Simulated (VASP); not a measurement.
Computed with LDA (Ceperley-Alder, Perdew-Zunger), VASP's LDA PAW potentials (set 64) (plane waves; VASP 6.6.1).

VASP ran on this input.

File KPOINTS:
```
Automatic mesh
0
Gamma
8 8 2
0 0 0
```

POSCAR:
```
MoSe2
1
    1.6251091561    -2.8147720325    -0.0000000000
    1.6251091561     2.8147720325     0.0000000000
    0.0000000000     0.0000000000    12.7050750109
Mo Se
2 4
Direct
  0.3333330000   0.6666670000   0.2500000000
  0.6666670000   0.3333330000   0.7500000000
  0.3333330000   0.6666670000   0.8806838974
  0.6666670000   0.3333330000   0.3806838974
  0.6666670000   0.3333330000   0.1193161026
  0.3333330000   0.6666670000   0.6193161026
```

INCAR:
```
! general
SYSTEM  = MoSe2
PREC    = Accurate
ENCUT   = 500
LREAL   = .FALSE.
LASPH   = .TRUE.

! electronic loop
EDIFF   = 1E-6
NELM    = 100
ALGO    = Normal
LMAXMIX = 4

! smearing
ISMEAR  = 0
SIGMA   = 0.05

! ions
IBRION  = 2
NSW     = 40
ISIF    = 3
EDIFFG  = -0.02

! output
LWAVE   = .FALSE.
LCHARG  = .FALSE.
```

POTCAR, in this order: Mo_sv Se (LDA.64 set). Program: vasp_std.

Output

OSZICAR:
```
       N       E                     dE             d eps       ncg     rms          rms(c)
DAV:   1     0.456287451520E+03    0.45629E+03   -0.28288E+04  1400   0.153E+03
DAV:   2    -0.186011406441E+02   -0.47489E+03   -0.46580E+03  1520   0.400E+02
DAV:   3    -0.466491088900E+02   -0.28048E+02   -0.27686E+02  1575   0.800E+01
DAV:   4    -0.472703803530E+02   -0.62127E+00   -0.61963E+00  1459   0.115E+01
DAV:   5    -0.472844409752E+02   -0.14061E-01   -0.14056E-01  1621   0.150E+00    0.277E+01
DAV:   6    -0.459395416727E+02    0.13449E+01   -0.14591E+01  1466   0.212E+01    0.757E+00
DAV:   7    -0.456083228788E+02    0.33122E+00   -0.88672E+00  1413   0.146E+01    0.725E+00
DAV:   8    -0.452706840745E+02    0.33764E+00   -0.14391E+00  1532   0.654E+00    0.171E+00
DAV:   9    -0.452727565672E+02   -0.20725E-02   -0.12044E-01  1572   0.165E+00    0.832E-01
DAV:  10    -0.452679352355E+02    0.48213E-02   -0.26886E-02  1566   0.981E-01    0.105E-01
DAV:  11    -0.452680131311E+02   -0.77896E-04   -0.89783E-04  1559   0.168E-01    0.412E-02
DAV:  12    -0.452680046704E+02    0.84607E-05   -0.53564E-05  1528   0.398E-02    0.237E-02
DAV:  13    -0.452680023837E+02    0.22867E-05   -0.45292E-05  1618   0.374E-02    0.136E-02
DAV:  14    -0.452680015781E+02    0.80559E-06   -0.66026E-06  1397   0.153E-02
   1 F= -.45268002E+02 E0= -.45268002E+02  d E =-.452680E+02
       N       E                     dE             d eps       ncg     rms          rms(c)
DAV:   1    -0.452752062189E+02   -0.72038E-02   -0.16997E-01  1303   0.336E+00    0.920E-01
DAV:   2    -0.452702040095E+02    0.50022E-02   -0.60896E-02  1491   0.155E+00    0.302E-01
DAV:   3    -0.452680983598E+02    0.21056E-02   -0.16853E-02  1397   0.579E-01    0.140E-01
DAV:   4    -0.452678147319E+02    0.28363E-03   -0.17600E-03  1417   0.262E-01    0.465E-02
DAV:   5    -0.452678233350E+02   -0.86031E-05   -0.21524E-04  1563   0.793E-02    0.572E-02
DAV:   6    -0.452678181589E+02    0.51761E-05   -0.77656E-05  1442   0.398E-02    0.946E-03
DAV:   7    -0.452678178450E+02    0.31387E-06   -0.90857E-06  1513   0.204E-02
   2 F= -.45267818E+02 E0= -.45267818E+02  d E =0.183733E-03
       N       E                     dE             d eps       ncg     rms          rms(c)
DAV:   1    -0.452708892109E+02   -0.30711E-02   -0.63778E-02  1296   0.205E+00    0.574E-01
DAV:   2    -0.452689737858E+02    0.19154E-02   -0.22237E-02  1471   0.940E-01    0.184E-01
DAV:   3    -0.452682160981E+02    0.75769E-03   -0.61821E-03  1369   0.351E-01    0.851E-02
DAV:   4    -0.452681074881E+02    0.10861E-03   -0.66560E-04  1389   0.161E-01    0.302E-02
DAV:   5    -0.452681110377E+02   -0.35496E-05   -0.82524E-05  1563   0.494E-02    0.364E-02
DAV:   6    -0.452681086098E+02    0.24279E-05   -0.30881E-05  1289   0.249E-02    0.548E-03
DAV:   7    -0.452681085250E+02    0.84845E-07   -0.36165E-06  1057   0.131E-02
   3 F= -.45268109E+02 E0= -.45268109E+02  d E =-.106947E-03
```

File OUTCAR:
```
------------------------ aborting loop because EDIFF is reached ----------------------------------------
  FORCE on cell =-STRESS in cart. coord.  units (eV):
  Direction    XX          YY          ZZ          XY          YZ          ZX
  --------------------------------------------------------------------------------------
  Total        0.0099335      0.0099336      0.0020648      0.0000000      0.0000000     -0.0000000
  in kB        0.1367345      0.1367345      0.0284218      0.0000000      0.0000000     -0.0000000
  external PRESSURE =       0.1006303 kB  Pullay stress =       0.0000000 kB
  volume of cell :      116.40
      direct lattice vectors                 reciprocal lattice vectors
     1.625816196 -2.815996662  0.000000000     0.307537839 -0.177557029 -0.000000000
     1.625816196  2.815996662  0.000000000     0.307537839  0.177557029 -0.000000000
     0.000000000  0.000000000 12.711691499    -0.000000000  0.000000000  0.078667737
  FREE ENERGIE OF THE ION-ELECTRON SYSTEM (eV)
  ---------------------------------------------------
  free  energy   TOTEN  =       -45.2681085250 eV

  energy  without entropy=      -45.2681085250  energy(sigma->0) =      -45.26810852

 reached required accuracy - stopping structural energy minimisation
```
(Selected blocks of OUTCAR.)

**CONTCAR**
```
MoSe2
   1.00000000000000
     1.6258161959336852   -2.8159966619452139    0.0000000000000000
     1.6258161959336852    2.8159966619452139    0.0000000000000000
     0.0000000000000000    0.0000000000000000   12.7116914992485697
  Mo              Se
     2     4
Direct
     0.3333330000000032    0.6666669999999968    0.2500000000000000
     0.6666669999999968    0.3333330000000032    0.7500000000000000
     0.3333330000000032    0.6666669999999968    0.8806920777183209
     0.6666669999999968    0.3333330000000032    0.3806920777183210
     0.6666669999999968    0.3333330000000032    0.1193079222816790
     0.3333330000000032    0.6666669999999968    0.6193079222816791
```

File OUTCAR:
```
 val. band max:        6.9304075492   @ k =   0.0000   0.0000   0.0000

 cond. band min:       7.7330808163   @ k =   0.2500   0.1250   0.0000


 Fermi energy:         7.2202893597

 k-point     1 :       0.0000    0.0000    0.0000
  band No.  band energies     occupation
      1     -53.9100      2.00000
      2     -53.9100      2.00000
      3     -28.3006      2.00000
      4     -28.3005      2.00000
      5     -28.0630      2.00000
      6     -28.0629      2.00000
      7     -28.0629      2.00000
      8     -28.0629      2.00000
      9      -8.1493      2.00000
     10      -7.7889      2.00000
     11      -7.1865      2.00000
     12      -6.6458      2.00000
     13       0.1908      2.00000
     14       1.5013      2.00000
     15       3.2746      2.00000
     16       4.3204      2.00000
     17       4.3204      2.00000
     18       4.3389      2.00000
     19       4.3390      2.00000
     20       5.3433      2.00000
     21       5.3433      2.00000
     22       5.4005      2.00000
     23       5.4006      2.00000
     24       5.6480      2.00000
     25       6.2140      2.00000
     26       6.9304      2.00000
     27       9.4585      0.00000
     28       9.4585      0.00000
     29       9.5412      0.00000
     30       9.5412      0.00000
     31       9.6342      0.00000

 k-point     2 :       0.1250   -0.0000    0.0000
  band No.  band energies     occupation
      1     -53.9057      2.00000
      2     -53.9057      2.00000
      3     -28.2908      2.00000
      4     -28.2907      2.00000
      5     -28.1090      2.00000
      6     -28.1090      2.00000
      7     -28.0734      2.00000
      8     -28.0734      2.00000
      9      -7.9205      2.00000
     10      -7.5659      2.00000
     11      -7.0488      2.00000
     12      -6.5382      2.00000
     13       0.4633      2.00000
     14       1.7664      2.00000
     15       3.0329      2.00000
     16       3.7619      2.00000
     17       3.8155      2.00000
...
```

The compound is MoSe2 in the 2H layered structure. This run relaxes it. Symmetry was kept, so distortions that lower it aren't found.
